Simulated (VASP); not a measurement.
Level of theory: PBEsol GGA, VASP's PBE PAW potentials (set 64) (plane waves; VASP).

A VASP calculation is set up with these files.

KPOINTS:
```
Automatic
0
gamma
 3 3 3
```

### POSCAR
```
O2
6.0508140
  0.6361135874  -0.7715953589   0.0000000000
  0.6361135874   0.7715953589   0.0000000000
 -0.3912790907   0.0000000000   0.6809034289
O
8
Cartesian
  0.5804893080  -0.5489438021   0.4119057203
  0.3004587760   0.5489438021   0.2689977086
  0.1048192306  -0.5489438021   0.6094494230
  0.7761288534   0.5489438021   0.0714540058
  0.0337908071   0.1734855005   0.5867344846
  0.8471572769  -0.1734855005   0.0941689442
  0.6515177315   0.1734855005   0.4346206586
  0.2294303525  -0.1734855005   0.2462827702
```

**INCAR**
```
# general
SYSTEM=O2
PREC  =Accurate
ENCUT =400
LREAL =.FALSE.
LASPH =.TRUE.

# electronic loop
EDIFF =1E-6
NELM  =100
ALGO  =Normal

# smearing
ISMEAR=0
SIGMA =0.136

# functional
GGA   =PS

# ions
ISIF  =2

# output
LWAVE =.FALSE.
LCHARG=.FALSE.
```

POTCAR, in this order: O (PBE.64 set). Program: vasp_std.

The resulting files:

**OSZICAR**
```
       N       E                     dE             d eps       ncg     rms          rms(c)
DAV:   1     0.328966973566E+03    0.32897E+03   -0.21900E+04   588   0.121E+03
DAV:   2    -0.145652718086E+02   -0.34353E+03   -0.33823E+03   760   0.322E+02
DAV:   3    -0.382153207259E+02   -0.23650E+02   -0.22932E+02   605   0.944E+01
DAV:   4    -0.387186522256E+02   -0.50333E+00   -0.48536E+00   750   0.128E+01
DAV:   5    -0.387264771353E+02   -0.78249E-02   -0.78212E-02   677   0.174E+00    0.885E+00
DAV:   6    -0.378073179506E+02    0.91916E+00   -0.10076E+00   675   0.721E+00    0.477E+00
DAV:   7    -0.376400042594E+02    0.16731E+00   -0.10270E+00   670   0.700E+00    0.126E+00
DAV:   8    -0.376368575031E+02    0.31468E-02   -0.10644E-01   648   0.261E+00    0.604E-01
DAV:   9    -0.376412694611E+02   -0.44120E-02   -0.15650E-02   650   0.877E-01    0.197E-01
DAV:  10    -0.376413674248E+02   -0.97964E-04   -0.13616E-03   678   0.318E-01    0.591E-02
DAV:  11    -0.376414001360E+02   -0.32711E-04   -0.25358E-04   668   0.101E-01    0.273E-02
DAV:  12    -0.376414181071E+02   -0.17971E-04   -0.30494E-05   690   0.363E-02    0.107E-02
DAV:  13    -0.376414249163E+02   -0.68092E-05   -0.35812E-06   574   0.143E-02    0.442E-03
DAV:  14    -0.376414259749E+02   -0.10586E-05   -0.10936E-06   410   0.694E-03    0.231E-03
DAV:  15    -0.376414261137E+02   -0.13878E-06   -0.50071E-07   425   0.418E-03
   1 F= -.37641426E+02 E0= -.37467049E+02  d E =-.348754E+00
```

### OUTCAR
```
------------------------ aborting loop because EDIFF is reached ----------------------------------------
  FORCE on cell =-STRESS in cart. coord.  units (eV):
  Direction    XX          YY          ZZ          XY          YZ          ZX
  --------------------------------------------------------------------------------------
  Total       -6.6919298     -6.7453673     -5.4347683      0.0000000      0.0000000      0.5722102
  in kB      -72.4070328    -72.9852303    -58.8044800      0.0000000      0.0000000      6.1913441
  external PRESSURE =     -68.0655810 kB  Pullay stress =       0.0000000 kB
  volume of cell :      148.07
      direct lattice vectors                 reciprocal lattice vectors
     3.849005000 -4.668780000  0.000000000     0.129903702 -0.107094359  0.074648769
     3.849005000  4.668780000  0.000000000     0.129903702  0.107094359  0.074648769
    -2.367557000  0.000000000  4.120020000     0.000000000  0.000000000  0.242717268
 POSITION                                       TOTAL-FORCE (eV/Angst)
 -----------------------------------------------------------------------------------
      3.51243     -3.32156      2.49236        -0.119316      0.175720     -0.107015
      1.81802      3.32156      1.62766         0.119316     -0.175720      0.107015
      0.63424     -3.32156      3.68767         0.119316      0.175720      0.107015
      4.69621      3.32156      0.43235        -0.119316     -0.175720     -0.107015
      0.20446      1.04973      3.55022         0.230823     -0.147167      0.279132
      5.12599     -1.04973      0.56980        -0.230823      0.147167     -0.279132
      3.94221      1.04973      2.62981        -0.230823     -0.147167     -0.279132
      1.38824     -1.04973      1.49021         0.230823      0.147167      0.279132
 -----------------------------------------------------------------------------------
    total drift:                                0.000000      0.000000     -0.000000
  FREE ENERGIE OF THE ION-ELECTRON SYSTEM (eV)
  ---------------------------------------------------
  free  energy   TOTEN  =       -37.6414261137 eV

  energy  without entropy=      -37.2926718106  energy(sigma->0) =      -37.46704896
```
(Selected blocks of OUTCAR.)

At this cut-off the stress carries a Pulay error, which pulls relaxed volumes low.

The structure comes from a computed database's O2 entry; how it stands against other phases isn't given here. The run is not spin-polarised, so the O2 molecules, whose ground state is a triplet, are held non-magnetic: the energy, forces and stress belong to this higher state, with partly filled π* bands, and not to the magnetic ground state. The cell was not relaxed at this level. The k-mesh is coarse (spacing up to 0.51 per Å, 2π included), so the numbers may not be converged in it. The run is one of a series of settings (KPOINTS 3×3×3 Γ-centred mesh against the base run), some of them coarse on purpose.
